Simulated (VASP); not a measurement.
Data:

```xyz
3
Lattice="1.8994 -3.2899 0.0000 1.8994 3.2899 0.0000 0.0000 0.0000 6.2713" Properties=species:S:1:pos:R:3 pbc="T T T"
Te     2.5348    -2.1893     4.1809
Te     2.5280     0.0000     0.0000
Te     2.5348     2.1893     2.0904
```

The numbers are results of PBEsol GGA, VASP's PBE PAW potentials (set 64) (plane waves; VASP), not measurements. Run with 500 eV cut-off, 9×9×5 Γ-centred mesh, first-order Methfessel-Paxton smearing of 0.10 eV, potentials Te.

**Question.** This cell is already compressed, to a computed pressure of about 9.9 GPa. Its ions, shape and volume are relaxed further at an external pressure of 10.0 GPa. Give the cell that the relaxation ends in.

**Answer.** 
```xyz
3
Lattice="1.8877 -3.2695 0.0000 1.8877 3.2695 0.0000 0.0000 0.0000 6.3211" Properties=species:S:1:pos:R:3 pbc="T T T"
Te     2.5190    -2.1759     4.2141
Te     2.5125     0.0000     0.0000
Te     2.5190     2.1759     2.1070
```
Space group R-3m (166), at a tolerance of 0.03 Å.

The structure derives from trigonal Te with helical chains (P3_121), but in both cells shown the chains have merged, within the tolerance, into a rhombohedral lattice with one atom per primitive cell. The relaxation stopped at its force threshold, at a computed pressure of about 9.93 GPa, short of the 10 GPa set, so the last cell is only roughly relaxed and its axes could still shift. Symmetry was kept, so distortions that lower it aren't found: real tellurium takes a modulated structure of lower symmetry near this pressure, and the cell here is a hypothetical one.
